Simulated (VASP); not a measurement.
# Li (R-3m) in VASP: a series of runs

Runs on Li. Level: BLYP. Tasks: single point.

Everything below comes from runs of VASP 6.6.1. Logs are shortened: lines on timing, memory, paths and dates and some standing lists are left out, and cuts for length are marked.

## Step 1: The structure

Symmetry: R-3m, No. 166, trigonal system. The conventional cell has a = 2.971 Å, b = 2.971 Å, c = 21.689 Å, α = 90.00°, β = 90.00°, γ = 120.00°. Li (site symmetry -3m) is surrounded by 12 Li at 2.96 to 2.97 Å. Li (site symmetry 3m) is surrounded by 12 Li at 2.96 to 2.97 Å.

This isn't the form of Li at room conditions, which is bcc.

## Step 2: Single point, BLYP

INCAR reads:

```
AGGAC = 1.0
AGGAX = 1.0
ALDAC = 0.0
ALDAX = 1.0
ALGO = Normal
EDIFF = 1E-6
ENCUT = 520
GGA = B5
ISIF = 2
ISMEAR = -1
LASPH = True
LCHARG = True
LELF = True
LREAL = False
LVHAR = True
LWAVE = False
NBANDS = 12
NELM = 80
PREC = Accurate
SIGMA = 0.1
```

KPOINTS reads:

```
k-points
0
Gamma
  13 13 13
```

POSCAR reads:

```
Li
1.0
    1.4853704334      0.8575790195      7.2295546277
   -1.4853704334      0.8575790195      7.2295546277
    0.0000000000     -1.7151580391      7.2295546277
Li
3
Direct
    0.0000000000      0.0000000000      1.0000000000
    0.2221860148      0.2221860148      0.2221860148
    0.7778139852      0.7778139852      0.7778139852
```

Potentials or basis: VASP PAW PBE potentials, release 64 (Li_sv).

Launch:

```console
$ cat potpaw_PBE.64/Li_sv/POTCAR > POTCAR
$ mpirun -np 1 vasp_std > vasp.out
```

OUTCAR:

```text
EDIFF = 1E-6
   ENCUT = 520
   GGA = B5
   ISIF = 2
   ISMEAR = -1
   LASPH = True
   LREAL = False
   NELM = 80
   PREC = Accurate

 ion  position               nearest neighbor table
   1  0.000  0.000  0.000-
   2  0.222  0.222  0.222-
   3  0.778  0.778  0.778-

  LATTYP: Found a trigonal (rhomboedric) cell.
 ALAT       =     7.4302239007
 COS(alpha) =     0.9200725893

  Lattice vectors:

 A1 = (   1.4853704334,   0.8575790195,   7.2295546277)
 A2 = (  -1.4853704334,   0.8575790195,   7.2295546277)
 A3 = (   0.0000000000,  -1.7151580391,   7.2295546277)

Analysis of symmetry for initial positions (statically):
=====================================================================
 Subroutine PRICEL returns:
 Original cell was already a primitive cell.

 Routine SETGRP: Setting up the symmetry group for a
 trigonal (rhombohedral) supercell.

 Subroutine GETGRP returns: Found 12 space group operations
 (whereof 12 operations were pure point group operations)
 out of a pool of 12 trial point group operations.

The static configuration has the point symmetry D_3d.

Analysis of symmetry for dynamics (positions and initial velocities):
=====================================================================
 Subroutine PRICEL returns:
 Original cell was already a primitive cell.

 Routine SETGRP: Setting up the symmetry group for a
 trigonal (rhombohedral) supercell.

 Subroutine GETGRP returns: Found 12 space group operations
 (whereof 12 operations were pure point group operations)
 out of a pool of 12 trial point group operations.

The dynamic configuration has the point symmetry D_3d.

 Subroutine INISYM returns: Found 12 space group operations
 (whereof 12 operations are pure point group operations),
 and found     1 'primitive' translations

----------------------------------------------------------------------------------------

                                     Primitive cell

  volume of cell :      55.2550

  direct lattice vectors                    reciprocal lattice vectors
     1.485370433  0.857579020  7.229554628     0.336616368  0.194345551  0.046107036
    -1.485370433  0.857579020  7.229554628    -0.336616368  0.194345551  0.046107036
     0.000000000 -1.715158039  7.229554628     0.000000000 -0.388691101  0.046107036

  length of vectors
[... 92 lines left out ...]
   POTIM  = 0.5000    time-step for ionic-motion
   TEBEG  =    0.0;   TEEND  =   0.0 temperature during run
   PSTRESS=    0.0 pullay stress
   NELECT =       9.0000    total number of electrons
   NUPDOWN=      -1.0000    fix difference up-down
   EMIN   =  10.00;   EMAX   =-10.00  energy-range for DOS
   EFERMI =   0.00;   METHOD = LEGACY
   ISMEAR =    -1;   SIGMA  =   0.10  broadening in eV -4-tet -1-fermi 0-gaus
   EFERMI_NEDOS =   21; number of points for ismear=-14 and -15
   IALGO  =     38    algorithm
   IMIX   =      4    mixing-type and parameters
     AMIX     =   0.40;   BMIX     =  1.00
     AMIX_MAG =   1.60;   BMIX_MAG =  1.00
  volume/ion in A,a.u.               =      18.42       124.29
  Fermi-wavevector in a.u.,A,eV,Ry     =   0.894057  1.689522 10.875647  0.799338
  Thomas-Fermi vector in A             =   2.016213
   LORBIT       =      0    0 simple, 1 ext, 2 COOP (PROOUT), +10 PAW based schemes
   GGA     = B5    functional components
   LHFCALC =     F    Hartree Fock is set to
   AEXX    =    0.0000 exact exchange contribution
   IVDW    =     0    specifies the selected vdW correction
   LEPSILON=     F    determine dielectric tensor
   LRPA    =     F    only Hartree local field effects (RPA)
 non-spin polarized calculation
  energy-cutoff  :      520.00
  volume of cell :       55.26
 maximum number of plane-waves:      1527
   NGX = 27   NGY = 27   NGZ = 27

 number of electron       9.0000000 magnetization

 Free energy of the ion-electron system (eV)
  ---------------------------------------------------
  ext. energy  EPLUGINS =         0.00000000
  ---------------------------------------------------
  free energy    TOTEN  =        -4.71068310 eV

  energy without entropy =       -4.66065994  energy(sigma->0) =       -4.68567152

 E-fermi :   1.3236     XC(G=0):  -6.8857

 val. band max:        1.3216111922   @ k =  -0.3846   0.1538  -0.0000
 cond. band min:       1.3243410423   @ k =  -0.3846   0.1538   0.0769
 fundamental gap:      0.0027298501
 Fermi energy:         1.3236001544

 k-point     1 :       0.0000    0.0000    0.0000
  band No.  band energies     occupation
      1     -45.7527      2.00000
      2     -45.7337      2.00000
      3     -45.7328      2.00000
      4      -2.3321      2.00000
      5      -0.3070      2.00000
      6      -0.3068      2.00000
      7       7.5066      0.00000
      8       7.5097      0.00000
      9      14.7240      0.00000
     10      14.7240      0.00000
     11      14.8603      0.00000
     12      14.8603      0.00000
[... 331 lines left out ...]
 k-point    24 :       0.4615    0.1538   -0.0000
  band No.  band energies     occupation
      1     -45.7293      2.00000
      2     -45.7236      2.00000
      3     -45.7205      2.00000
      4       0.4403      1.99971
      5       1.6500      0.07367
      6       3.1728      0.00000
      7       5.2385      0.00000
      8       6.7324      0.00000
      9       7.4771      0.00000
     10       7.9462      0.00000
     11       9.2171      0.00000
     12      10.7364      0.00000

 [... further k-points ...]

------------------------ aborting loop because EDIFF is reached ----------------------------------------

  FORCE on cell =-STRESS in cart. coord.  units (eV):
  Direction    XX          YY          ZZ          XY          YZ          ZX
  --------------------------------------------------------------------------------------
  -------------------------------------------------------------------------------------
  Total        0.3948277      0.3948277      0.4993697      0.0000000     -0.0000000      0.0000000
  in kB       11.4484437     11.4484437     14.4797507      0.0000000     -0.0000000      0.0000000
  external PRESSURE =      12.4588793 kB  Pullay stress =       0.0000000 kB

 VOLUME and BASIS-vectors are now :
 -----------------------------------------------------------------------------
  energy-cutoff  :      520.00
  volume of cell :       55.26
      direct lattice vectors                 reciprocal lattice vectors
     1.485370433  0.857579020  7.229554628     0.336616368  0.194345551  0.046107036
    -1.485370433  0.857579020  7.229554628    -0.336616368  0.194345551  0.046107036
     0.000000000 -1.715158039  7.229554628     0.000000000 -0.388691101  0.046107036

 POSITION                                       TOTAL-FORCE (eV/Angst)
 -----------------------------------------------------------------------------------
      0.00000      0.00000      0.00000         0.000000      0.000000      0.000000
      0.00000     -0.00000      4.81892        -0.000000     -0.000000      0.003645
      0.00000     -0.00000     16.86975        -0.000000      0.000000     -0.003645
 -----------------------------------------------------------------------------------
    total drift:                                0.000000      0.000000      0.000000

  FREE ENERGIE OF THE ION-ELECTRON SYSTEM (eV)
  ---------------------------------------------------
  free  energy   TOTEN  =        -4.7106831013 eV

  energy  without entropy=       -4.6606599419  energy(sigma->0) =       -4.68567152
```

OSZICAR:

```text
N       E                     dE             d eps       ncg     rms          rms(c)
DAV:   1     0.279175411445E+02    0.27918E+02   -0.35474E+03  5544   0.669E+02
DAV:   2     0.116140325425E+01   -0.26756E+02   -0.25965E+02  6680   0.151E+02
DAV:   3    -0.460246435828E+01   -0.57639E+01   -0.57066E+01 10440   0.391E+01
DAV:   4    -0.469878336869E+01   -0.96319E-01   -0.96245E-01  7492   0.812E+00
DAV:   5    -0.470059656264E+01   -0.18132E-02   -0.18130E-02  8588   0.949E-01    0.291E-01
DAV:   6    -0.470558552743E+01   -0.49890E-02   -0.18339E-03  7292   0.313E-01    0.187E-01
DAV:   7    -0.471048931204E+01   -0.49038E-02   -0.64582E-03  6336   0.590E-01    0.234E-02
DAV:   8    -0.471066980207E+01   -0.18049E-03   -0.77807E-04  8400   0.181E-01    0.210E-02
DAV:   9    -0.471068038821E+01   -0.10586E-04   -0.27373E-05  7392   0.338E-02    0.108E-02
DAV:  10    -0.471068206969E+01   -0.16815E-05   -0.61921E-06  8028   0.118E-02    0.382E-03
DAV:  11    -0.471068311318E+01   -0.10435E-05   -0.29496E-06  6720   0.104E-02    0.567E-04
DAV:  12    -0.471068310131E+01    0.11880E-07   -0.35702E-07  4556   0.492E-03
   1 F= -.47106831E+01 E0= -.46856715E+01  d E =-.500232E-01
```

Run time: 6.5 min. Hardware: 1 thread of AMD EPYC 9R45 (Zen 5), shared host; peak memory 0.41 GiB.

What came out:

| Property | Result |
| --- | --- |
| Free energy | -4.7107 eV |
| Largest force | 0.004 eV/Å |
| Band gap on the k mesh | none (metal or under the smearing width) |

Forces on the atoms (eV/Å):
```
Li   0.000  0.000  0.000
Li   0.000  0.000  0.004
Li   0.000  0.000 -0.004
```

Levels at points of the mesh, in eV from the Fermi level:
| k point | band 1 | band 2 | band 3 | band 4 | band 5 | band 6 | band 7 | band 8 | band 9 | band 10 |
| --- | --- | --- | --- | --- | --- | --- | --- | --- | --- | --- |
| (0.00, 0.00, 0.00) | -47.08 | -47.06 | -47.06 | -3.66 | -1.63 | -1.63 | 6.18 | 6.19 | 13.40 | 13.40 |

Caveat: the cutoff is under 1.25 times the usual one of these potentials, so pressure, stress and relaxed cells hold a basis-set (Pulay) error; the PAW data sets were made with another functional, which shifts forces and pressure a little.

## Step 3: Single point, BLYP

This run uses another cell than the first one, of 19.22 Å³/atom, 1.043 times its volume.

INCAR reads:

```
SYSTEM = Li
AGGAC = 1.0
AGGAX = 1.0
ALDAC = 0.0
ALDAX = 1.0
ALGO = Normal
EDIFF = 1E-6
ENCUT = 520
GGA = B5
ISIF = 2
ISMEAR = -1
LASPH = .TRUE.
LCHARG = .TRUE.
LELF = .TRUE.
LREAL = .FALSE.
LVHAR = .TRUE.
LWAVE = .FALSE.
NBANDS = 12
NELM = 80
PREC = Accurate
SIGMA = 0.1
```

KPOINTS reads:

```
k-points
0
G
  13 13 13
  0 0 0
```

POSCAR reads:

```
Li
1.0
    1.5065928783      0.8698318038      7.3328479350
   -1.5065928783      0.8698318038      7.3328479350
    0.0000000000     -1.7396636077      7.3328479350
Li
3
Direct
    0.0000000000      0.0000000000      1.0000000000
    0.2221860148      0.2221860148      0.2221860148
    0.7778139852      0.7778139852      0.7778139852
```

Potentials or basis: VASP PAW PBE potentials, release 64 (Li_sv).

Launch:

```console
$ cat potpaw_PBE.64/Li_sv/POTCAR > POTCAR
$ mpirun -np 1 vasp_std > vasp.out
```

Wall time 6.1 min (1 thread of AMD EPYC 9R45 (Zen 5), shared host); peak memory 0.41 GiB.

It converged, with:

```yaml
Free_energy: -4.7260 eV
Band_gap_on_the_k_mesh: none (metal or under the smearing width)
```

Forces on the atoms (eV/Å):
```
Li   0.000  0.000  0.000
Li   0.000  0.000  0.002
Li   0.000  0.000 -0.002
```

Levels at points of the mesh, in eV from the Fermi level:
```
           k point  band 1  band 2  band 3  band 4  band 5  band 6  band 7  band 8  band 9  band 10
(0.00, 0.00, 0.00)  -47.14  -47.13  -47.13   -3.60   -1.61   -1.61    5.98    5.99   13.00    13.00
```

Caveat: the cutoff is under 1.25 times the usual one of these potentials, so pressure, stress and relaxed cells hold a basis-set (Pulay) error; the PAW data sets were made with another functional, which shifts forces and pressure a little.
